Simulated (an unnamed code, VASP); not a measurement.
**Cu8S (Cu(111)-(2x1)-S, hcp site) in two plane-wave programs**

One calculation is typed for both programs; each brings its own data sets. How far apart do they land? The cell is taken from a series of runs on this material, whose earlier steps may have relaxed, scaled, displaced or heated it; both programs get it as it stands.

Method: plane waves, with VASP 6.6.1 beside it; r2SCAN, in the unnamed code.

### Step 1. The starting structure

The cell holds 9 atoms: 8 Cu and 1 S. Cell: a = 5.105 Å, b = 2.553 Å, c = 25.168 Å, α = 90.0°, β = 90.0°, γ = 60.0°. Vacuum lies along c.

As a file:

```xyz
9
Lattice="5.1053 0.0000 0.0000 1.2763 2.2107 0.0000 0.0000 0.0000 25.1683" Properties=species:S:1:pos:R:3
Cu    0.0000    0.0000    8.5000
Cu    2.5527    0.0000    8.5000
Cu    1.2763    0.7369   10.5842
Cu    3.8290    0.7369   10.5842
Cu    2.5569    1.4713   12.6143
Cu    5.0970    1.4786   12.6246
Cu    5.0778    0.0159   14.6310
Cu    3.8541    2.1962   14.7092
S     2.4046    1.5593   16.4211
```

### Step 2. VASP: single point, r2SCAN

A single point takes one fixed geometry, so differences don't come from the geometry; what else differs is listed under the comparison.

Lines of VASP's logs that name or quote its potential files are left out.

Contents of INCAR:

```
SYSTEM = Cu8S
PREC = Accurate
ENCUT = 580
EDIFF = 1E-06
NELM = 120
ISMEAR = -1
SIGMA = 0.05
LREAL = .FALSE.
ALGO = Normal
METAGGA = R2SCAN
LASPH = .TRUE.
NBANDS = 58
LORBIT = 11
LWAVE = .FALSE.
LCHARG = .FALSE.
ISIF = 2
LDIPOL = .TRUE.
IDIPOL = 3
DIPOL = 0.5 0.5 0.481
LVHAR = .TRUE.
GGA_COMPAT = .FALSE.
NELMDL = -8
LMIXTAU = .TRUE.
```

Contents of POSCAR:

```
Cu8S
1.0
    5.1053109602      0.0000000000      0.0000000000
    1.2763277400      2.2106644929      0.0000000000
    0.0000000000      0.0000000000     25.1683128049
Cu S
8 1
Direct
    0.0000000000      0.0000000000      0.3377262539
    0.5000000000      0.0000000000      0.3377262539
    0.1666666700      0.3333333300      0.4205381010
    0.6666666700      0.3333333300      0.4205381010
    0.3344479765      0.6655520235      0.5011959394
    0.8311680101      0.6688319899      0.5016062042
    0.9928197018      0.0071802982      0.5813260594
    0.5065635876      0.9934364124      0.5844331400
    0.2946548602      0.7053451398      0.6524499008
```

Contents of KPOINTS:

```
Automatic mesh
0
Gamma
12 30 1
0 0 0
```

PAW data sets: Cu and S (PBE family, release 64).

The run is started by

```bash
export OMP_NUM_THREADS=3
mpirun -np 1 vasp_std
```

Numbers of over 12 decimals in the logs are rounded to 6 here.

What it wrote:

```text
[banner, memory and clock lines left out]
running    1 mpi-ranks, on    1 nodes
 distrk:  each k-point on    1 cores,    1 groups
 distr:  one band on    1 cores,    1 groups
 Offloading initialized ...    1 GPUs detected
 POSCAR found type information on POSCAR CuS
 POSCAR found :  2 types and       9 ions
|                                                                             |
|               ----> ADVICE to this user running VASP <----                  |
|                                                                             |
|     You enforced a specific xc type in the INCAR file but a different       |
|     [... a line on the potential file left out ...]
|     I HOPE YOU KNOW WHAT YOU ARE DOING!                                     |
|                                                                             |

 LDA part: xc-table for (None), standard interpolation
|                                                                             |
|           W    W    AA    RRRRR   N    N  II  N    N   GGGG   !!!           |
|           W    W   A  A   R    R  NN   N  II  NN   N  G    G  !!!           |
|           W    W  A    A  R    R  N N  N  II  N N  N  G       !!!           |
|           W WW W  AAAAAA  RRRRR   N  N N  II  N  N N  G  GGG   !            |
|           WW  WW  A    A  R   R   N   NN  II  N   NN  G    G                |
|           W    W  A    A  R    R  N    N  II  N    N   GGGG   !!!           |
|                                                                             |
|     Your reciprocal lattice and k-lattice belong to different lattice       |
|     classes:                                                                |
|                                                                             |
|        The reciprocal lattice is simple orthorhombic,                       |
|        whereas your k-lattice is simple monoclinic.                         |
|                                                                             |
|     Results are often still useful ...                                      |
|                                                                             |

 POSCAR, INCAR and KPOINTS ok, starting setup
 FFT: planning ... GRIDC
 FFT: planning ... GRID_SOFT
 FFT: planning ... GRID
 WAVECAR not read
 entering main loop
       N       E                     dE             d eps       ncg     rms          rms(c)
DAV:   1     0.849515379243E+03    0.84952E+03   -0.43540E+04 19952   0.219E+03
DAV:   2     0.109718880934E+02   -0.83854E+03   -0.80873E+03 19952   0.457E+02
DAV:   3    -0.105934398550E+03   -0.11691E+03   -0.11001E+03 23030   0.220E+02
DAV:   4    -0.115150381651E+03   -0.92160E+01   -0.88468E+01 30016   0.660E+01
DAV:   5    -0.115423783963E+03   -0.27340E+00   -0.26537E+00 29712   0.114E+01
DAV:   6    -0.115430977573E+03   -0.71936E-02   -0.71709E-02 30770   0.160E+00
DAV:   7    -0.115431115840E+03   -0.13827E-03   -0.13824E-03 30402   0.258E-01
DAV:   8    -0.115431120944E+03   -0.51041E-05   -0.51039E-05 31280   0.451E-02    0.244E+01
DAV:   9    -0.998035285988E+02    0.15628E+02   -0.12176E+02 23352   0.178E+02    0.170E+01
DAV:  10    -0.960972394758E+02    0.37063E+01   -0.50892E+01 25318   0.184E+02    0.123E+01
DAV:  11    -0.930374585928E+02    0.30598E+01   -0.23048E+01 31248   0.972E+01    0.530E+00
DAV:  12    -0.931844808156E+02   -0.14702E+00   -0.40525E+00 33224   0.511E+01    0.351E+00
DAV:  13    -0.933815835791E+02   -0.19710E+00   -0.40114E+00 25066   0.546E+01    0.336E+00
DAV:  14    -0.932786525364E+02    0.10293E+00   -0.78587E-01 23958   0.274E+01    0.198E+00
[...]
DAV:  27    -0.932413661708E+02   -0.23729E-04   -0.62405E-06 22376   0.595E-02    0.668E-03
DAV:  28    -0.932413891620E+02   -0.22991E-04   -0.57915E-06 19110   0.465E-02    0.289E-03
DAV:  29    -0.932413964460E+02   -0.72840E-05   -0.38894E-06 19396   0.276E-02    0.318E-03
DAV:  30    -0.932414002633E+02   -0.38172E-05   -0.12543E-06 14004   0.204E-02    0.383E-03
DAV:  31    -0.932414022281E+02   -0.19648E-05   -0.17993E-06 14618   0.221E-02    0.101E-03
DAV:  32    -0.932414040797E+02   -0.18517E-05   -0.75140E-07 14158   0.874E-03    0.157E-03
DAV:  33    -0.932414063397E+02   -0.22600E-05   -0.53212E-07 12984   0.100E-02    0.646E-04
DAV:  34    -0.932414071742E+02   -0.83449E-06   -0.21458E-07 13468   0.613E-03
   1 F= -.93241407E+02 E0= -.93229314E+02  d E =-.241862E-01
```

From OUTCAR (step 2):

```text
ion  position               nearest neighbor table
   1  0.000  0.000  0.338-   4 2.55   2 2.55   2 2.55   2 2.55   2 2.55   3 2.55   3 2.55
   2  0.500  0.000  0.338-   3 2.55   1 2.55   1 2.55   1 2.55   1 2.55   4 2.55   4 2.55
   3  0.167  0.333  0.421-   5 2.51   5 2.51   6 2.52   2 2.55   4 2.55   4 2.55   4 2.55   4 2.55
                             1 2.55   1 2.55
   4  0.667  0.333  0.421-   5 2.51   6 2.51   6 2.51   1 2.55   3 2.55   3 2.55   3 2.55   3 2.55
                             2 2.55   2 2.55
   5  0.334  0.666  0.501-   4 2.51   3 2.51   3 2.51   7 2.52   6 2.54   6 2.54   6 2.57   6 2.57
                             8 2.57   8 2.57
   6  0.831  0.669  0.502-   7 2.48   7 2.48   4 2.51   4 2.51   3 2.52   8 2.53   5 2.54   5 2.54
                             5 2.57   5 2.57
   7  0.993  0.007  0.581-   9 2.23   6 2.48   6 2.48   8 2.50   8 2.50   5 2.52   8 2.61   8 2.61

  LATTYP: Found a simple orthorhombic cell.
 ALAT       =     2.5526554801
 B/A-ratio  =     1.7320508076
 C/A-ratio  =     9.8596590888

 Subroutine GETGRP returns: Found  2 space group operations
 (whereof  2 operations were pure point group operations)

The static configuration has the point symmetry C_1h.

 Found    172 irreducible k-points:

   k-points           NKPTS =    172   k-points in BZ     NKDIM =    172   number of bands    NBANDS=     58

   dimension x,y,z NGX =    40 NGY =   20 NGZ =  200
   dimension x,y,z NGXF=    80 NGYF=   40 NGZF=  400

   ENCUT  =  580.0 eV  42.63 Ry    6.53 a.u.  10.03  5.01 49.42*2*pi/ulx,y,z

   NELECT =      94.0000    total number of electrons

 k-points in reciprocal lattice and weights: Automatic mesh
   0.00000000  0.00000000  0.00000000       0.003
   0.08333333  0.00000000  0.00000000       0.006
   0.16666667  0.00000000  0.00000000       0.006
   0.25000000  0.00000000  0.00000000       0.006
   0.33333333  0.00000000  0.00000000       0.006
   0.41666667  0.00000000  0.00000000       0.006
   0.50000000  0.00000000  0.00000000       0.003
   0.00000000  0.03333333  0.00000000       0.006
   0.08333333  0.03333333  0.00000000       0.006
[...]
0.41666667  0.50000000  0.00000000       0.006
   0.50000000  0.50000000  0.00000000       0.003

 dipolmoment           0.000000      0.000000      0.046062 electrons x Angstroem

 average (electrostatic) potential at core
       1 -76.7132       2 -76.7272       3 -77.0130       4 -76.9988       5 -76.9572
       6 -77.0794       7 -76.9840       8 -77.2352       9 -95.2831

 E-fermi :  -0.2664

 k-point     1 :       0.0000    0.0000    0.0000
  band No.  band energies     occupation
    ...
     44      -1.9270      2.00000
     45      -1.7024      2.00000
     46      -1.6985      2.00000
     47      -1.0510      2.00000
     48      -0.5831      1.99645
     49       0.2784      0.00004
     50       0.8546      0.00000
     51       1.2880      0.00000
     52       3.5766      0.00000
     53       3.7515      0.00000
    ...

 k-point     2 :       0.0833    0.0000    0.0000
  band No.  band energies     occupation
    ...
     44      -1.9426      2.00000
     45      -1.7712      2.00000
     46      -1.7258      2.00000
     47      -1.0766      2.00000
     48      -0.7147      1.99974
     49      -0.0997      0.06889
     50       0.8145      0.00000
     51       1.8397      0.00000
     52       3.5807      0.00000
     53       3.8239      0.00000
    ...

 k-point     3 :       0.1667    0.0000    0.0000
  band No.  band energies     occupation
    ...
     45      -1.9337      2.00000
     46      -1.7925      2.00000
     47      -1.4633      2.00000
     48      -0.8557      1.99998
     49      -0.3452      1.65725
     50       0.7742      0.00000
     51       2.4316      0.00000
     52       3.5918      0.00000
     53       4.0678      0.00000
     54       4.6363      0.00000
    ...

  Total       -1.5702541     -1.4062895     -0.6671705      0.1419975     -0.0162745      0.0281787
  in kB       -8.8568928     -7.9320634     -3.7631216      0.8009257     -0.0917949      0.1589396
  external PRESSURE =      -6.8506926 kB  Pullay stress =       0.0000000 kB

  energy-cutoff  :      580.00
  volume of cell :      284.05
      direct lattice vectors                 reciprocal lattice vectors
     5.105310960  0.000000000  0.000000000     0.195874455 -0.113088169  0.000000000
     1.276327740  2.210664493  0.000000000     0.000000000  0.452352676  0.000000000
     0.000000000  0.000000000 25.168312805     0.000000000  0.000000000  0.039732500

 POSITION                                       TOTAL-FORCE (eV/Angst)
 -----------------------------------------------------------------------------------
      0.00000      0.00000      8.50000        -0.033023      0.019066      0.221336
      2.55266      0.00000      8.50000         0.034325     -0.019818      0.214436
      1.27633      0.73689     10.58423        -0.013010      0.007512     -0.213734
      3.82898      0.73689     10.58423         0.001584     -0.000914     -0.304423
      2.55692      1.47131     12.61426         0.008667     -0.005004      0.009847
      5.09702      1.47856     12.62458        -0.000450      0.000260      0.000432
      5.07782      0.01587     14.63100        -0.005396      0.003115      0.042611
      3.85412      2.19615     14.70920        -0.002294      0.001324      0.048231
      2.40456      1.55928     16.42106         0.009598     -0.005541     -0.018735
 -----------------------------------------------------------------------------------
    total drift:                                0.006161     -0.003556     -0.003930

  FREE ENERGIE OF THE ION-ELECTRON SYSTEM (eV)
  ---------------------------------------------------
  free  energy   TOTEN  =       -93.2414071742 eV

  energy  without entropy=      -93.2172209258  energy(sigma->0) =      -93.22931405

 vacuum level on the upper side and lower side of the slab         5.270         4.532

 total charge
# of ion       s       p       d       tot
------------------------------------------
    1        0.462   0.309   9.204   9.975
    2        0.462   0.307   9.206   9.975
    3        0.456   0.404   9.202  10.062
    4        0.461   0.402   9.203  10.066
    5        0.462   0.409   9.203  10.074
    6        0.466   0.432   9.184  10.083
    7        0.461   0.417   9.219  10.097
    8        0.433   0.443   9.208  10.084
    9        1.373   2.249   0.000   3.622
--------------------------------------------------
tot          5.036   5.373  73.629  84.037

[... 3 further parts left out ...]
```

(Part 1 of 2 ends here.)

[Lines on the potential files, build, host, timing and source positions are cut from VASP's logs without a mark.]

[Logs are printed without paths, hosts, clocks, repeated set-up lines and the standing remarks that a program may print on its own settings, such as how far it seeks lower states.]

[Hosts, paths, dates, database ids (printed as entryN), source tags and the programs' standing remarks are cut or masked in the printed files.]

[VASP runs that did not converge can be left out without a line of their own.]
